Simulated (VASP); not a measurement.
# CoB2Ir2 (Fddd) in VASP: a series of runs

The runs below take CoB2Ir2 through single point, with PBE.

Program: VASP 6.6.1. These are calculated values, not measurements. Logs are shortened: lines on timing, memory, paths and dates and some standing lists are left out, and cuts for length are marked.

## 1. The crystal as given

The structure is orthorhombic, space group Fddd (No. 70). The conventional cell has a = 5.450 Å, b = 8.493 Å, c = 9.639 Å, α = 90.00°, β = 90.00°, γ = 90.00°. Around Ir (site symmetry 2) lie 4 B at 1.89 to 1.96 Å. Around B (site symmetry 2) lie 4 Ir at 1.89 to 1.96 Å. Co (site symmetry 222) is surrounded by 10 B at 2.73 to 3.12 Å and 8 Ir at 2.78 to 3.00 Å.

The cell was built by a generator and needn't be a form met in nature.

## 2. Single point, PBE

The input, INCAR:

```
ALGO = Normal
EDIFF = 1E-6
ENCUT = 520
GGA = PE
ISIF = 2
ISMEAR = -1
LASPH = T
LCHARG = T
LELF = T
LREAL = F
LVHAR = T
LWAVE = F
NBANDS = 44
NELM = 100
PREC = Accurate
SIGMA = 0.1
```

The input, KPOINTS:

```
k-points
0
Gamma
  4 4 4
```

The input, POSCAR:

```
CoB2Ir2
1.0
    0.0000000000      4.2462720000      2.7250570000
    0.0000000000     -4.2462720000      2.7250570000
    4.8194440000      0.0000000000     -2.7250570000
Ir B Co
4 4 2
Direct
    0.7456600000      0.4956600000      0.9913200000
    0.0043400000      0.7543400000      0.5086800000
    0.2543400000      0.5043400000      0.0086800000
    0.9956600000      0.2456600000      0.4913200000
    0.6970000000      0.8030000000      0.2500000000
    0.0530000000      0.4470000000      0.2500000000
    0.3030000000      0.1970000000      0.7500000000
    0.9470000000      0.5530000000      0.7500000000
    0.3750000000      0.1250000000      0.2500000000
    0.6250000000      0.8750000000      0.7500000000
```

Potentials or basis: VASP PAW PBE potentials, release 64 (Ir, B, Co).

Started as:

```bash
cat potpaw_PBE.64/Ir/POTCAR potpaw_PBE.64/B/POTCAR potpaw_PBE.64/Co/POTCAR > POTCAR
mpirun -np 1 vasp_std > vasp.out
```

OUTCAR:

```text
EDIFF = 1E-6
   ENCUT = 520
   GGA = PE
   ISIF = 2
   ISMEAR = -1
   LASPH = T
   LREAL = F
   NELM = 100
   PREC = Accurate

 ion  position               nearest neighbor table
   1  0.746  0.496  0.991-   7 1.89   8 1.89   5 1.96   6 1.96   2 2.49   3 2.52   3 2.52  10 2.78
                            10 2.78   9 3.00   9 3.00
   2  0.004  0.754  0.509-   7 1.89   8 1.89   5 1.96   6 1.96   1 2.49   4 2.52   4 2.52  10 2.78
                            10 2.78   9 3.00   9 3.00
   3  0.254  0.504  0.009-   5 1.89   6 1.89   7 1.96   8 1.96   4 2.49   1 2.52   1 2.52   9 2.78
                             9 2.78  10 3.00  10 3.00
   4  0.996  0.246  0.491-   5 1.89   6 1.89   7 1.96   8 1.96   3 2.49   2 2.52   2 2.52   9 2.78
                             9 2.78  10 3.00  10 3.00
   5  0.697  0.803  0.250-   3 1.89   4 1.89   1 1.96   2 1.96
   6  0.053  0.447  0.250-   3 1.89   4 1.89   1 1.96   2 1.96
   7  0.303  0.197  0.750-   1 1.89   2 1.89   3 1.96   4 1.96
   8  0.947  0.553  0.750-   1 1.89   2 1.89   3 1.96   4 1.96
   9  0.375  0.125  0.250-   4 2.78   3 2.78   4 2.78   3 2.78   2 3.00   1 3.00   1 3.00   2 3.00

  10  0.625  0.875  0.750-   1 2.78   1 2.78   2 2.78   2 2.78   3 3.00   4 3.00   3 3.00   4 3.00

  LATTYP: Found a face centered orthorhombic cell.
 ALAT       =     5.4501140000
 B/A-ratio  =     1.5582323599
 C/A-ratio  =     1.7685663089

  Lattice vectors:

 A1 = (   4.8194440000,  -4.2462720000,   0.0000000000)
 A2 = (   4.8194440000,   0.0000000000,   2.7250570000)
 A3 = (   0.0000000000,  -4.2462720000,   2.7250570000)

Analysis of symmetry for initial positions (statically):
=====================================================================
 Subroutine PRICEL returns:
 Original cell was already a primitive cell.

 Routine SETGRP: Setting up the symmetry group for a
 face centered orthorhombic supercell.

 Subroutine GETGRP returns: Found  8 space group operations
 (whereof  2 operations were pure point group operations)
 out of a pool of  8 trial point group operations.

The static configuration has the point symmetry S_2 .
 The point group associated with its full space group is D_2h.

Analysis of symmetry for dynamics (positions and initial velocities):
=====================================================================
 Subroutine PRICEL returns:
 Original cell was already a primitive cell.

[... 124 lines left out ...]
   ISYM   =      2    0-nonsym 1-usesym 2-fastsym
   POTIM  = 0.5000    time-step for ionic-motion
   TEBEG  =    0.0;   TEEND  =   0.0 temperature during run
   PSTRESS=    0.0 pullay stress
   NELECT =      66.0000    total number of electrons
   NUPDOWN=      -1.0000    fix difference up-down
   EMIN   =  10.00;   EMAX   =-10.00  energy-range for DOS
   EFERMI =   0.00;   METHOD = LEGACY
   ISMEAR =    -1;   SIGMA  =   0.10  broadening in eV -4-tet -1-fermi 0-gaus
   EFERMI_NEDOS =   21; number of points for ismear=-14 and -15
   IALGO  =     38    algorithm
   IMIX   =      4    mixing-type and parameters
     AMIX     =   0.40;   BMIX     =  1.00
     AMIX_MAG =   1.60;   BMIX_MAG =  1.00
  volume/ion in A,a.u.               =      11.15        75.27
  Fermi-wavevector in a.u.,A,eV,Ry     =   1.374420  2.597277 25.701806  1.889029
  Thomas-Fermi vector in A             =   2.499848
   LORBIT       =      0    0 simple, 1 ext, 2 COOP (PROOUT), +10 PAW based schemes
   GGA     = PE    functional components
   LHFCALC =     F    Hartree Fock is set to
   AEXX    =    0.0000 exact exchange contribution
   IVDW    =     0    specifies the selected vdW correction
   LEPSILON=     F    determine dielectric tensor
   LRPA    =     F    only Hartree local field effects (RPA)
 non-spin polarized calculation
  energy-cutoff  :      520.00
  volume of cell :      111.53
 maximum number of plane-waves:      3019
 NGX is ok and might be reduce to    40
   NGX = 19   NGY = 19   NGZ = 21

 number of electron      66.0000005 magnetization

 Free energy of the ion-electron system (eV)
  ---------------------------------------------------
  ext. energy  EPLUGINS =         0.00000000
  ---------------------------------------------------
  free energy    TOTEN  =       -68.66466826 eV

  energy without entropy =      -68.27826841  energy(sigma->0) =      -68.47146834

 E-fermi :   8.6288     XC(G=0): -12.7793

 val. band max:        8.6280845243   @ k =  -0.2500   0.2500   0.5000
 cond. band min:       8.6442888681   @ k =  -0.2500   0.2500   0.2500
 fundamental gap:      0.0162043438
 Fermi energy:         8.6287896045

 k-point     1 :       0.0000    0.0000    0.0000
  band No.  band energies     occupation
      1      -4.0404      2.00000
      2      -1.6806      2.00000
      3      -1.0665      2.00000
      4      -0.0953      2.00000
      5       0.5744      2.00000
      6       0.9896      2.00000
[... 835 lines left out ...]
     43      14.8234      0.00000
     44      14.8234      0.00000

------------------------ aborting loop because EDIFF is reached ----------------------------------------

  FORCE on cell =-STRESS in cart. coord.  units (eV):
  Direction    XX          YY          ZZ          XY          YZ          ZX
  --------------------------------------------------------------------------------------
  -------------------------------------------------------------------------------------
  Total       52.9598879     46.6138590     33.3454152      0.0000000      0.0000000      0.0000000
  in kB      760.7593605    669.5997860    479.0009518      0.0000000      0.0000000      0.0000000
  external PRESSURE =     636.4533661 kB  Pullay stress =       0.0000000 kB

 VOLUME and BASIS-vectors are now :
 -----------------------------------------------------------------------------
  energy-cutoff  :      520.00
  volume of cell :      111.53
      direct lattice vectors                 reciprocal lattice vectors
     0.000000000  4.246272000  2.725057000     0.103746407  0.117750347  0.183482401
     0.000000000 -4.246272000  2.725057000     0.103746407 -0.117750347  0.183482401
     4.819444000  0.000000000 -2.725057000     0.207492815  0.000000000  0.000000000

 POSITION                                       TOTAL-FORCE (eV/Angst)
 -----------------------------------------------------------------------------------
      4.77761      1.06157      0.68126        -2.482545      0.000000     -0.000000
      2.45155     -3.18470      0.68126         2.482545      0.000000      0.000000
      0.04183     -1.06157      2.04379         2.482545      0.000000      0.000000
      2.36789      3.18470      2.04379        -2.482545      0.000000     -0.000000
      1.20486     -0.45010      3.40632        -0.000000     -2.737884      0.000000
      1.20486     -1.67303      0.68126        -0.000000      2.737884      0.000000
      3.61458      0.45010     -0.68126        -0.000000      2.737884      0.000000
      3.61458      1.67303      2.04379        -0.000000     -2.737884      0.000000
      1.20486      1.06157      0.68126        -0.000000      0.000000      0.000000
      3.61458     -1.06157      2.04379        -0.000000      0.000000      0.000000
 -----------------------------------------------------------------------------------
    total drift:                               -0.000000     -0.000000      0.000000

  FREE ENERGIE OF THE ION-ELECTRON SYSTEM (eV)
  ---------------------------------------------------
  free  energy   TOTEN  =       -68.6646682627 eV

  energy  without entropy=      -68.2782684118  energy(sigma->0) =      -68.47146834
```

OSZICAR:

```text
N       E                     dE             d eps       ncg     rms          rms(c)
[... 11 lines left out ...]
DAV:  12    -0.686772517407E+02    0.22534E-01   -0.26092E-02  2340   0.132E+00    0.162E+00
DAV:  13    -0.686698973344E+02    0.73544E-02   -0.33721E-03  2240   0.529E-01    0.986E-01
DAV:  14    -0.686655416421E+02    0.43557E-02   -0.27690E-03  2496   0.551E-01    0.429E-01
DAV:  15    -0.686647112382E+02    0.83040E-03   -0.12865E-03  2440   0.338E-01    0.119E-01
DAV:  16    -0.686647063602E+02    0.48779E-05   -0.13701E-04  1708   0.845E-02    0.979E-02
DAV:  17    -0.686646875260E+02    0.18834E-04   -0.65262E-06  1700   0.231E-02    0.679E-02
DAV:  18    -0.686646680431E+02    0.19483E-04   -0.26657E-05  2136   0.596E-02    0.124E-02
DAV:  19    -0.686646682627E+02   -0.21962E-06   -0.47215E-06  1468   0.129E-02
   1 F= -.68664668E+02 E0= -.68471468E+02  d E =-.386400E+00
```

stdout:

```text
POSCAR found type information on POSCAR IrB Co
 POSCAR found :  3 types and      10 ions
 scaLAPACK will be used
 LDA part: xc-table for (Slater+PW92), standard interpolation
 POSCAR, INCAR and KPOINTS ok, starting setup
 FFT: planning ... GRIDC
 FFT: planning ... GRID_SOFT
 FFT: planning ... GRID
 WAVECAR not read
 entering main loop
```

Run time: 1.9 min. Hardware: 1 thread of Intel Xeon Platinum 8375C at 2.90GHz (Ice Lake), shared host; peak memory 0.29 GiB.

Results:

```
Free energy            : -68.6647 eV
Pressure               : 63.6 GPa
Largest force          : 2.738 eV/Å
Band gap on the k mesh : none (metal or under the smearing width)
```

Forces in eV/Å, atoms in the order of the input:
```
Ir  -2.483  0.000  0.000
Ir   2.483  0.000  0.000
Ir   2.483  0.000  0.000
Ir  -2.483  0.000  0.000
B    0.000 -2.738  0.000
B    0.000  2.738  0.000
B    0.000  2.738  0.000
B    0.000 -2.738  0.000
Co   0.000  0.000  0.000
Co   0.000  0.000  0.000
```

Levels at points of the mesh, in eV from the Fermi level:
```tsv
k point	band 29	band 30	band 31	band 32	band 33	band 34	band 35	band 36	band 37	band 38
(0.00, 0.00, 0.00)	-1.02	-0.88	-0.58	0.04	0.06	0.21	0.69	0.76	2.36	2.97
(0.50, 0.00, 0.00)	-0.45	-0.37	-0.28	-0.20	-0.09	-0.02	0.32	0.37	2.20	2.94
(0.50, 0.50, 0.00)	-0.37	-0.37	-0.37	-0.37	-0.04	-0.04	0.92	0.92	1.90	1.90
(0.00, 0.00, 0.50)	-0.98	-0.98	-0.45	-0.45	0.21	0.21	1.29	1.29	1.81	1.81
(0.50, 0.50, 0.50)	-0.51	-0.51	-0.43	-0.43	-0.27	-0.27	0.16	0.16	3.79	3.79
```

Caveat: the k mesh is coarse (spacing up to 0.38 Å⁻¹), so the values aren't converged; the pressure on the cell as given is tens of GPa; forces of over 1 eV/Å show positions far from the minimum, so gaps and moduli don't describe the material at rest. Spin polarisation is off, so any magnetic state and its effect on volume and gap are missing.

## 3. Single point, PBE

The input, INCAR:

```
PREC = Accurate
ENCUT = 520
EDIFF = 1E-7
ISMEAR = -1
SIGMA = 0.1
LREAL = F
LASPH = T
NELM = 80
ALGO = Fast
ISIF = 2
LWAVE = F
LCHARG = F
GGA = PE
NBANDS = 44
NELECT = 65.0
```

The input, KPOINTS:

```
Automatic mesh
0
Gamma
  4 4 4
```

POSCAR is that of step 2.

Potentials or basis: VASP PAW PBE potentials, release 64 (Ir, B, Co).

Started as:

```bash
cat potpaw_PBE.64/Ir/POTCAR potpaw_PBE.64/B/POTCAR potpaw_PBE.64/Co/POTCAR > POTCAR
mpirun -np 1 vasp_std > vasp.out
```

Wall time 2.1 min (1 thread of Intel Xeon Platinum 8375C at 2.90GHz (Ice Lake), shared host); peak memory 0.28 GiB.

It converged, with:

```yaml
Free_energy: -77.1376 eV
Largest_force: 2.724 eV/Å
Band_gap_on_the_k_mesh: none (metal or under the smearing width)
```

Forces on the atoms (eV/Å):
```
Ir  -2.497  0.000  0.000
Ir   2.497  0.000  0.000
Ir   2.497  0.000  0.000
Ir  -2.497  0.000  0.000
B    0.000 -2.724  0.000
B    0.000  2.724  0.000
B    0.000  2.724  0.000
B    0.000 -2.724  0.000
Co   0.000  0.000  0.000
Co   0.000  0.000  0.000
```

Levels at points of the mesh, in eV from the Fermi level:
```csv
k point,band 28,band 29,band 30,band 31,band 32,band 33,band 34,band 35,band 36,band 37
"(0.00, 0.00, 0.00)",-1.12,-0.93,-0.66,-0.55,0.10,0.14,0.27,0.86,0.96,2.59
"(0.50, 0.00, 0.00)",-0.49,-0.40,-0.31,-0.20,-0.12,-0.01,0.04,0.43,0.68,2.47
"(0.50, 0.50, 0.00)",-0.76,-0.33,-0.33,-0.28,-0.28,0.03,0.03,1.14,1.14,2.15
"(0.00, 0.00, 0.50)",-1.11,-0.87,-0.87,-0.40,-0.40,0.32,0.32,1.51,1.51,2.04
"(0.50, 0.50, 0.50)",-0.49,-0.42,-0.42,-0.37,-0.37,-0.20,-0.20,0.22,0.22,4.12
```

Caveat: the k mesh is coarse (spacing up to 0.38 Å⁻¹), so the values aren't converged; the cell carries a net charge on a neutralising background, which shifts energy and pressure; the cell is charged against a uniform background, so pressure and absolute levels hang on convention; the pressure on the cell as given is tens of GPa; forces of over 1 eV/Å show positions far from the minimum, so gaps and moduli don't describe the material at rest. Spin-orbit coupling is left out, which matters for the levels of Ir.

[end of part 1 of 2]
